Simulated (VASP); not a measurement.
Cost and result of VASP (PAW) for the bulk modulus of CsSnI3 (cubic perovskite). Static lattice, third-order Birch-Murnaghan fit over five volumes. The cost counts the five points of the equation of state, all on the same mesh and cut-off. The LDA and PBEsol fits are uneven (pressure derivatives of 6.9 and 2.1, against 4.1 to 4.7 for the other levels), so their bulk moduli are less certain, and small differences from the other rows mean little. With PBE it took about 4 core-minutes. Costs are core time on shared hosts, one run each; read them as rough ratios.

```json
[
 {"level": "LDA", "k-mesh": "4×4×4", "cut-off (eV)": "520", "bulk modulus (GPa)": "19.8", "cost over PBE": "within a factor of 2"},
 {"level": "PBEsol", "k-mesh": "4×4×4", "cut-off (eV)": "520", "bulk modulus (GPa)": "17.2", "cost over PBE": "within a factor of 2"},
 {"level": "PBE", "k-mesh": "4×4×4", "cut-off (eV)": "520", "bulk modulus (GPa)": "15.4", "cost over PBE": "reference"},
 {"level": "r2SCAN", "k-mesh": "4×4×4", "cut-off (eV)": "520", "bulk modulus (GPa)": "17.4", "cost over PBE": "about 5 times"},
 {"level": "SCAN", "k-mesh": "4×4×4", "cut-off (eV)": "520", "bulk modulus (GPa)": "17.4", "cost over PBE": "(withheld)"}
]
```

Question: Fill in the missing entries.

Answer: 
- SCAN, cost over PBE: about 6 times

Left out are levels that failed, ran on another kind of processor or have no fit band path; at most nine are shown.

The compound is CsSnI3 in the cubic perovskite structure, the ideal cubic form; the compound distorts at low or room temperature.
